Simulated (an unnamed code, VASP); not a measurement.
**BeHg in two plane-wave programs**

One calculation is typed for both programs; each brings its own data sets. How far apart do they land? The cell is generated by rule, not measured, and may not be a known phase. The cell is taken from a series of runs on this material, whose earlier steps may have relaxed, scaled, displaced or heated it; both programs get it as it stands.

Main program and level: unnamed code; plane waves, with VASP 6.6.1 beside it; PBEsol.

The structure was built from a prototype and need not be the compound's stable phase.

## 1. Set-up

Symmetry: Pmma, No. 51, orthorhombic system. The conventional cell has a = 3.930 Å, b = 3.062 Å, c = 4.981 Å, α = 90.00°, β = 90.00°, γ = 90.00°. Nearest to Be lie 2 Be at 2.40 Å and 6 Hg at 2.60 to 2.61 Å. Nearest to Hg lie 6 Be at 2.60 to 2.61 Å and 2 Hg at 2.90 Å. Farther neighbours are not listed.

Coordinates:

```
Be Hg
1.0
     3.93043    0.00000    0.00000
     0.00000    3.06249    0.00000
     0.00000    0.00000    4.98082
Be Hg
2 2
Direct
  0.25000 0.50000 0.86085
  0.75000 0.50000 0.13915
  0.75000 0.00000 0.71429
  0.25000 0.00000 0.28571
```

## 2. VASP: zone-centre phonons, PBEsol

Second derivatives magnify differences that forces hide, and they need a tight electronic threshold.

Lines of VASP's logs that name or quote its potential files are left out.

Contents of INCAR:

```
SYSTEM = BeHg
PREC = Accurate
ENCUT = 600
EDIFF = 1E-08
NELM = 120
ISMEAR = 1
SIGMA = 0.15
LREAL = .FALSE.
ALGO = Normal
GGA = PS
NBANDS = 20
LORBIT = 11
LWAVE = .FALSE.
LCHARG = .FALSE.
ISIF = 2
IBRION = 8
LASPH = .TRUE.
GGA_COMPAT = .FALSE.
KPAR = 2
```

Contents of POSCAR:

```
BeHg
1.0
    3.9304280880      0.0000000000      0.0000000000
    0.0000000000      3.0624905490      0.0000000000
    0.0000000000      0.0000000000      4.9808246029
Be Hg
2 2
Direct
    0.2500000000      0.5000000000      0.8608546802
    0.7500000000      0.5000000000      0.1391453198
    0.7500000000      0.0000000000      0.7142880395
    0.2500000000      0.0000000000      0.2857119605
```

Contents of KPOINTS:

```
Automatic mesh
0
Gamma
10 12 8
0 0 0
```

PAW data sets: Be and Hg (PBE family, release 64).

Launch:

```sh
$ mpirun -np 2 vasp_std
```

Numbers of over 12 decimals in the logs are rounded to 6 here.

The program printed:

```text
[banner, memory and clock lines left out]
running    2 mpi-ranks, on    1 nodes
 distrk:  each k-point on    1 cores,    2 groups
 distr:  one band on    1 cores,    1 groups

 POSCAR found type information on POSCAR BeHg
 POSCAR found :  2 types and       4 ions
|                                                                             |
|               ----> ADVICE to this user running VASP <----                  |
|                                                                             |
|     You enforced a specific xc type in the INCAR file but a different       |
|     [... a line on the potential file left out ...]
|     I HOPE YOU KNOW WHAT YOU ARE DOING!                                     |
|                                                                             |

 LDA part: xc-table for (Slater+PW92), standard interpolation
 POSCAR, INCAR and KPOINTS ok, starting setup
 FFT: planning ... GRIDC
 FFT: planning ... GRID_SOFT
 FFT: planning ... GRID
 WAVECAR not read
 entering main loop
       N       E                     dE             d eps       ncg     rms          rms(c)
DAV:   1     0.202188762903E+03    0.20219E+03   -0.15092E+04  8400   0.149E+03
DAV:   2    -0.264158918276E+01   -0.20483E+03   -0.19644E+03  8756   0.347E+02
DAV:   3    -0.872423580013E+01   -0.60826E+01   -0.60168E+01 10304   0.637E+01
DAV:   4    -0.875625306676E+01   -0.32017E-01   -0.31942E-01  9396   0.432E+00
DAV:   5    -0.875641510230E+01   -0.16204E-03   -0.16201E-03  9860   0.287E-01    0.104E+01
DAV:   6    -0.763763612020E+01    0.11188E+01   -0.31160E+00 10052   0.197E+01    0.773E+00
DAV:   7    -0.761370100593E+01    0.23935E-01   -0.29401E-01  9516   0.358E+00    0.404E+00
DAV:   8    -0.760053725135E+01    0.13164E-01   -0.18968E-02  9084   0.154E+00    0.200E-01
DAV:   9    -0.759987766523E+01    0.65959E-03   -0.23523E-03  9716   0.568E-01    0.624E-02
DAV:  10    -0.759985234523E+01    0.25320E-04   -0.13205E-04  9304   0.945E-02    0.300E-02
DAV:  11    -0.759984887820E+01    0.34670E-05   -0.16064E-05  9768   0.370E-02    0.608E-03
DAV:  12    -0.759984933790E+01   -0.45969E-06   -0.11583E-06  9244   0.727E-03    0.144E-03
DAV:  13    -0.759984932813E+01    0.97652E-08   -0.74214E-08  9384   0.180E-03
   1 F= -.75998493E+01 E0= -.75994527E+01  d E =-.118978E-02
 Linear response reoptimize wavefunctions to high precision
DAV:   1    -0.759984930408E+01    0.24046E-07   -0.11636E-08  9640   0.105E-03
DAV:   2    -0.759984930417E+01   -0.90495E-10   -0.73190E-10  5120   0.194E-04
 Linear response DOF=           6
 Linear response progress:
  Degree of freedom:   1/  6
       N       E                     dE             d eps       ncg     rms          rms(c)
RMM:   1    -0.965075761350E-02   -0.96508E-02    0.69076E-03 25783   0.512E-01
RMM:   2    -0.938204287057E-02    0.26871E-03   -0.36829E-04 18375   0.118E-01    0.711E-02
RMM:   3    -0.932335113366E-02    0.58692E-04   -0.24511E-04 18687   0.723E-02    0.315E-02
RMM:   4    -0.940067765353E-02   -0.77327E-04   -0.90149E-05 18686   0.416E-02    0.686E-03
RMM:   5    -0.941379402272E-02   -0.13116E-04   -0.43106E-06 19004   0.868E-03    0.147E-03
RMM:   6    -0.941469231695E-02   -0.89829E-06   -0.56250E-07 19088   0.134E-03    0.244E-04
RMM:   7    -0.941397281991E-02    0.71950E-06    0.91330E-12 19164   0.335E-04    0.893E-05
RMM:   8    -0.941391624925E-02    0.56571E-07    0.87778E-09 19378   0.120E-04    0.148E-05
RMM:   9    -0.941390408445E-02    0.12165E-07   -0.92308E-09 19483   0.210E-05    0.409E-06
RMM:  10    -0.941390247507E-02    0.16094E-08   -0.42514E-09 16429   0.109E-05    0.123E-06
 first order change of Fermi-energy   0.66389E-04
 force on displaced ion       1 direction 1 :  -4.394   0.000   0.002
 Linear response progress:
  Degree of freedom:   2/  6
       N       E                     dE             d eps       ncg     rms          rms(c)
RMM:   1    -0.682177520036E-02   -0.68218E-02   -0.66928E-04 22256   0.427E-01
RMM:   2    -0.666623811189E-02    0.15554E-03   -0.15869E-04 18784   0.898E-02    0.471E-02
RMM:   3    -0.666548900994E-02    0.74910E-06   -0.49676E-05 19180   0.374E-02    0.242E-02
RMM:   4    -0.672244134434E-02   -0.56952E-04   -0.34911E-05 19056   0.304E-02    0.491E-03
RMM:   5    -0.672930766798E-02   -0.68663E-05   -0.83507E-07 19485   0.553E-03    0.547E-04
RMM:   6    -0.672843824000E-02    0.86943E-06   -0.12339E-08 19539   0.453E-04    0.228E-04
RMM:   7    -0.672777947917E-02    0.65876E-06   -0.30709E-09 19470   0.183E-04    0.252E-05
RMM:   8    -0.672778193301E-02   -0.24538E-08    0.23443E-10 19794   0.282E-05    0.827E-06
 first order change of Fermi-energy  -0.64065E-04
 force on displaced ion       1 direction 2 :   0.000  -2.020  -0.002
 Linear response progress:
  Degree of freedom:   3/  6
       N       E                     dE             d eps       ncg     rms          rms(c)
RMM:   1    -0.936361003113E-02   -0.93636E-02    0.10939E-02 22027   0.540E-01
RMM:   2    -0.904601248848E-02    0.31760E-03   -0.24076E-04 13053   0.143E-01    0.738E-02
RMM:   3    -0.902968100942E-02    0.16331E-04   -0.15086E-04 13314   0.610E-02    0.413E-02
RMM:   4    -0.907054752374E-02   -0.40867E-04   -0.26947E-05 13474   0.263E-02    0.137E-02
RMM:   5    -0.908469902746E-02   -0.14152E-04    0.22658E-06 13599   0.735E-03    0.358E-03
RMM:   6    -0.908660232889E-02   -0.19033E-05    0.12512E-06 13679   0.214E-03    0.684E-04
RMM:   7    -0.908518350789E-02    0.14188E-05    0.78983E-08 13595   0.726E-04    0.170E-04
RMM:   8    -0.908495809763E-02    0.22541E-06    0.69701E-09 13745   0.146E-04    0.608E-05
RMM:   9    -0.908486274413E-02    0.95354E-07   -0.13480E-09 13922   0.501E-05    0.121E-05
RMM:  10    -0.908485222451E-02    0.10520E-07    0.73250E-09 13954   0.158E-05    0.317E-06
RMM:  11    -0.908485475593E-02   -0.25314E-08    0.46358E-09 11658   0.949E-06    0.861E-07
 first order change of Fermi-energy  -0.48551E+00
 force on displaced ion       1 direction 3 :   0.000   0.000  -2.667
 Linear response progress:
  Degree of freedom:   4/  6
       N       E                     dE             d eps       ncg     rms          rms(c)
RMM:   1    -0.377511997167E+00   -0.37751E+00   -0.14519E-01 18765   0.271E+00
RMM:   2    -0.375592853891E+00    0.19191E-02   -0.10584E-03 17824   0.267E-01    0.661E-02
RMM:   3    -0.375236258077E+00    0.35660E-03   -0.49568E-05 18819   0.526E-02    0.380E-02
RMM:   4    -0.374997584429E+00    0.23867E-03   -0.36183E-05 19369   0.445E-02    0.107E-02
RMM:   5    -0.374996457605E+00    0.11268E-05   -0.35120E-06 18951   0.813E-03    0.130E-03
RMM:   6    -0.374981086653E+00    0.15371E-04    0.32875E-07 19367   0.175E-03    0.689E-04
RMM:   7    -0.374977138374E+00    0.39483E-05   -0.20292E-07 19615   0.735E-04    0.108E-04
RMM:   8    -0.374975312342E+00    0.18260E-05    0.21470E-08 19908   0.182E-04    0.211E-05
RMM:   9    -0.374975192484E+00    0.11986E-06   -0.15459E-08 20083   0.705E-05    0.771E-06
RMM:  10    -0.374975164694E+00    0.27790E-07   -0.25008E-08 18070   0.531E-05    0.132E-06
RMM:  11    -0.374975162265E+00    0.24291E-08   -0.31681E-08 15080   0.492E-05    0.311E-07
 first order change of Fermi-energy  -0.21761E-04
 force on displaced ion       3 direction 1 :  -4.709   0.000   0.001
 Linear response progress:
  Degree of freedom:   5/  6
       N       E                     dE             d eps       ncg     rms          rms(c)
RMM:   1    -0.360172107220E+00   -0.36017E+00   -0.13815E-01 18782   0.266E+00
RMM:   2    -0.359557406471E+00    0.61470E-03   -0.79116E-04 18282   0.233E-01    0.633E-02
RMM:   3    -0.359146605916E+00    0.41080E-03   -0.78226E-05 18953   0.544E-02    0.349E-02
RMM:   4    -0.358826399998E+00    0.32021E-03   -0.77895E-05 19220   0.531E-02    0.986E-03
RMM:   5    -0.358818482346E+00    0.79177E-05   -0.19415E-06 19117   0.860E-03    0.103E-03
RMM:   6    -0.358801831992E+00    0.16650E-04   -0.17752E-07 19314   0.249E-03    0.621E-04
RMM:   7    -0.358795869155E+00    0.59628E-05   -0.19098E-08 20230   0.552E-04    0.517E-05
RMM:   8    -0.358795421855E+00    0.44730E-06   -0.16687E-08 20428   0.115E-04    0.166E-05
RMM:   9    -0.358795274081E+00    0.14777E-06   -0.17340E-08 19988   0.589E-05    0.509E-06
RMM:  10    -0.358795261988E+00    0.12092E-07   -0.17189E-08 17280   0.483E-05    0.514E-07
RMM:  11    -0.358795262411E+00   -0.42297E-09   -0.18350E-08 11839   0.460E-05    0.211E-07
 first order change of Fermi-energy   0.11112E-03
 force on displaced ion       3 direction 2 :   0.000  -0.900  -0.003
 Linear response progress:
  Degree of freedom:   6/  6
       N       E                     dE             d eps       ncg     rms          rms(c)
RMM:   1    -0.389225527655E+00   -0.38923E+00   -0.14824E-01 13300   0.275E+00
RMM:   2    -0.386802586462E+00    0.24229E-02   -0.11938E-03 12732   0.283E-01    0.858E-02
RMM:   3    -0.386253122139E+00    0.54946E-03   -0.23338E-04 13384   0.942E-02    0.537E-02
RMM:   4    -0.385985120834E+00    0.26800E-03   -0.66312E-05 13863   0.476E-02    0.243E-02
RMM:   5    -0.385907292975E+00    0.77828E-04   -0.39994E-06 14068   0.135E-02    0.719E-03
RMM:   6    -0.385886641078E+00    0.20652E-04   -0.19303E-07 14289   0.258E-03    0.187E-03
RMM:   7    -0.385880748459E+00    0.58926E-05   -0.44298E-08 13841   0.137E-03    0.260E-04
RMM:   8    -0.385878024144E+00    0.27243E-05   -0.22081E-08 14287   0.247E-04    0.671E-05
RMM:   9    -0.385877341096E+00    0.68305E-06   -0.31269E-08 14347   0.969E-05    0.175E-05
RMM:  10    -0.385877169051E+00    0.17205E-06   -0.30863E-08 14515   0.492E-05    0.341E-06
RMM:  11    -0.385877146274E+00    0.22777E-07   -0.29500E-08 13636   0.405E-05    0.789E-07
RMM:  12    -0.385877142962E+00    0.33118E-08   -0.35946E-08  8774   0.373E-05    0.241E-07
 first order change of Fermi-energy  -0.28582E+00
 force on displaced ion       3 direction 3 :   0.000   0.000  -5.366
 Linear response finished
```

Parts of OUTCAR (step 2):

```text
ion  position               nearest neighbor table
   1  0.250  0.500  0.861-   3 2.60   3 2.60   3 2.60   3 2.60   4 2.61   4 2.61
   2  0.750  0.500  0.139-   4 2.60   4 2.60   4 2.60   4 2.60   3 2.61   3 2.61
   3  0.750  0.000  0.714-   1 2.60   1 2.60   1 2.60   1 2.60   2 2.61   2 2.61   4 2.90   4 2.90
                             4 3.46   4 3.46
   4  0.250  0.000  0.286-   2 2.60   2 2.60   2 2.60   2 2.60   1 2.61   1 2.61   3 2.90   3 2.90
                             3 3.46   3 3.46

  LATTYP: Found a simple orthorhombic cell.
 ALAT       =     3.0624905490
 B/A-ratio  =     1.2834090506
 C/A-ratio  =     1.6263967262

 Subroutine GETGRP returns: Found  8 space group operations
 (whereof  4 operations were pure point group operations)

The static configuration has the point symmetry C_2h.
 The point group associated with its full space group is D_2h.

 Found    210 irreducible k-points:

   k-points           NKPTS =    210   k-points in BZ     NKDIM =    210   number of bands    NBANDS=     20

   dimension x,y,z NGX =    32 NGY =   24 NGZ =   40
   dimension x,y,z NGXF=    64 NGYF=   48 NGZF=   80

   ENCUT  =  600.0 eV  44.10 Ry    6.64 a.u.   7.85  6.12  9.95*2*pi/ulx,y,z

   NELECT =      28.0000    total number of electrons

 k-points in reciprocal lattice and weights: Automatic mesh
   0.00000000  0.00000000  0.00000000       0.001
   0.10000000  0.00000000  0.00000000       0.002
   0.20000000  0.00000000  0.00000000       0.002
   0.30000000  0.00000000  0.00000000       0.002
   0.40000000  0.00000000  0.00000000       0.002
   0.50000000  0.00000000  0.00000000       0.001
   0.00000000  0.08333333  0.00000000       0.002
   0.10000000  0.08333333  0.00000000       0.004
   0.20000000  0.08333333  0.00000000       0.004
[...]
0.40000000  0.50000000  0.50000000       0.002
   0.50000000  0.50000000  0.50000000       0.001

 average (electrostatic) potential at core
       1 -36.1284       2 -36.1284       3 -39.3317       4 -39.3317

  Total        0.2283473      0.2130277      0.2316725      0.0000000      0.0000000     -0.0000000
  in kB        6.1022572      5.6928646      6.1911197      0.0000000      0.0000000     -0.0000000
  external PRESSURE =       5.9954138 kB  Pullay stress =       0.0000000 kB

  energy-cutoff  :      600.00
  volume of cell :       59.95
      direct lattice vectors                 reciprocal lattice vectors
     3.930428088  0.000000000  0.000000000     0.254425212  0.000000000  0.000000000
     0.000000000  3.062490549  0.000000000     0.000000000  0.326531620  0.000000000
     0.000000000  0.000000000  4.980824603     0.000000000  0.000000000  0.200769969

 POSITION                                       TOTAL-FORCE (eV/Angst)
 -----------------------------------------------------------------------------------
      0.98261      1.53125      4.28777         0.000000      0.000000     -0.002546
      2.94782      1.53125      0.69306         0.000000     -0.000000      0.002546
      2.94782      0.00000      3.55774         0.000000     -0.000000      0.021275
      0.98261      0.00000      1.42308        -0.000000     -0.000000     -0.021275
 -----------------------------------------------------------------------------------
    total drift:                                0.000000      0.000000     -0.000000

 Eigenvectors and eigenvalues of the dynamical matrix
 ----------------------------------------------------

   1 f  =   13.165722 THz    82.722669 2PiTHz  439.161203 cm-1    54.449025 meV
             X         Y         Z           dx          dy          dz
      0.982607  1.531245  4.287766    -0.701621   -0.000000    0.000000
      2.947821  1.531245  0.693058     0.701621   -0.000000   -0.000000
      2.947821  0.000000  3.557743     0.087907    0.000000    0.000000
      0.982607  0.000000  1.423081    -0.087907    0.000000   -0.000000

   2 f  =    9.844500 THz    61.854815 2PiTHz  328.377157 cm-1    40.713560 meV
             X         Y         Z           dx          dy          dz
      0.982607  1.531245  4.287766    -0.000000   -0.000000    0.701391
      2.947821  1.531245  0.693058    -0.000000    0.000000   -0.701391
      2.947821  0.000000  3.557743     0.000000   -0.000000    0.089729
      0.982607  0.000000  1.423081     0.000000   -0.000000   -0.089729

   3 f  =    8.401766 THz    52.789851 2PiTHz  280.252737 cm-1    34.746895 meV
             X         Y         Z           dx          dy          dz
      0.982607  1.531245  4.287766     0.691780    0.000000    0.000000
      2.947821  1.531245  0.693058     0.691780    0.000000    0.000000
      2.947821  0.000000  3.557743    -0.146424   -0.000000   -0.000000
      0.982607  0.000000  1.423081    -0.146424   -0.000000   -0.000000

   4 f  =    8.106277 THz    50.933242 2PiTHz  270.396301 cm-1    33.524854 meV
             X         Y         Z           dx          dy          dz
      0.982607  1.531245  4.287766     0.000000    0.704971   -0.000000
      2.947821  1.531245  0.693058     0.000000   -0.704971   -0.000000
      2.947821  0.000000  3.557743    -0.000000   -0.054912    0.000000
      0.982607  0.000000  1.423081    -0.000000    0.054912   -0.000000

   5 f  =    7.164451 THz    45.015571 2PiTHz  238.980348 cm-1    29.629773 meV
             X         Y         Z           dx          dy          dz
      0.982607  1.531245  4.287766     0.000000   -0.000000   -0.691660
      2.947821  1.531245  0.693058     0.000000   -0.000000   -0.691660
      2.947821  0.000000  3.557743    -0.000000    0.000000    0.146989
      0.982607  0.000000  1.423081     0.000000    0.000000    0.146989

   6 f  =    6.800331 THz    42.727741 2PiTHz  226.834634 cm-1    28.123898 meV
             X         Y         Z           dx          dy          dz
      0.982607  1.531245  4.287766     0.000000   -0.691707    0.000000
      2.947821  1.531245  0.693058     0.000000   -0.691707    0.000000
      2.947821  0.000000  3.557743    -0.000000    0.146771   -0.000000
      0.982607  0.000000  1.423081    -0.000000    0.146771   -0.000000

   7 f  =    3.073840 THz    19.313504 2PiTHz  102.532255 cm-1    12.712374 meV
             X         Y         Z           dx          dy          dz
      0.982607  1.531245  4.287766    -0.000000    0.000000   -0.089729
      2.947821  1.531245  0.693058     0.000000    0.000000    0.089729
      2.947821  0.000000  3.557743    -0.000000   -0.000000    0.701391
      0.982607  0.000000  1.423081     0.000000    0.000000   -0.701391

   8 f  =    2.420491 THz    15.208393 2PiTHz   80.738885 cm-1    10.010341 meV
             X         Y         Z           dx          dy          dz
      0.982607  1.531245  4.287766     0.087907   -0.000000   -0.000000
      2.947821  1.531245  0.693058    -0.087907   -0.000000   -0.000000
      2.947821  0.000000  3.557743     0.701621   -0.000000    0.000000
      0.982607  0.000000  1.423081    -0.701621    0.000000   -0.000000

   9 f/i=    0.001391 THz     0.008737 2PiTHz    0.046385 cm-1     0.005751 meV
             X         Y         Z           dx          dy          dz
      0.982607  1.531245  4.287766    -0.000000    0.146771   -0.000000
      2.947821  1.531245  0.693058    -0.000000    0.146771   -0.000000
      2.947821  0.000000  3.557743    -0.000000    0.691707   -0.000000
      0.982607  0.000000  1.423081    -0.000000    0.691707   -0.000000

  10 f/i=    0.002499 THz     0.015702 2PiTHz    0.083358 cm-1     0.010335 meV
             X         Y         Z           dx          dy          dz
      0.982607  1.531245  4.287766    -0.146424   -0.000000   -0.000000
      2.947821  1.531245  0.693058    -0.146424   -0.000000   -0.000000
      2.947821  0.000000  3.557743    -0.691780   -0.000000   -0.000000
      0.982607  0.000000  1.423081    -0.691780   -0.000000   -0.000000

  11 f/i=    0.003726 THz     0.023413 2PiTHz    0.124294 cm-1     0.015410 meV
             X         Y         Z           dx          dy          dz
      0.982607  1.531245  4.287766    -0.000000    0.000000    0.146989
      2.947821  1.531245  0.693058    -0.000000    0.000000    0.146989
      2.947821  0.000000  3.557743    -0.000000    0.000000    0.691660
      0.982607  0.000000  1.423081    -0.000000    0.000000    0.691660

  12 f/i=    0.443218 THz     2.784822 2PiTHz   14.784170 cm-1     1.833003 meV
             X         Y         Z           dx          dy          dz
      0.982607  1.531245  4.287766    -0.000000    0.054912   -0.000000
      2.947821  1.531245  0.693058    -0.000000   -0.054912   -0.000000
      2.947821  0.000000  3.557743    -0.000000    0.704971   -0.000000
      0.982607  0.000000  1.423081    -0.000000   -0.704971   -0.000000

 ELASTIC MODULI CONTR FROM IONIC RELAXATION (kBar)
 Direction    XX          YY          ZZ          XY          YZ          ZX
 --------------------------------------------------------------------------------
 XX         -21.1477     40.0511     26.6933      0.0000      0.0000      0.0000
 YY          40.0511    -76.9764    -41.0701      0.0000     -0.0000     -0.0000
 ZZ          26.6933    -41.0701   -113.6687      0.0000     -0.0000      0.0000
 XY           0.0000      0.0000      0.0000      0.0000      0.0000      0.0000
 YZ           0.0000     -0.0000     -0.0000      0.0000    -63.9065      0.0000
 ZX           0.0000     -0.0000      0.0000      0.0000      0.0000    -51.6515
 --------------------------------------------------------------------------------
```

(Part 1 of 2 ends here.)

[Lines on the potential files, build, host, timing and source positions are cut from VASP's logs without a mark.]

[Logs are printed without paths, hosts, clocks, repeated set-up lines and the standing remarks that a program may print on its own settings, such as how far it seeks lower states.]

[Hosts, paths, dates, database ids (printed as entryN), source tags and the programs' standing remarks are cut or masked in the printed files.]

[VASP runs that did not converge can be left out without a line of their own.]
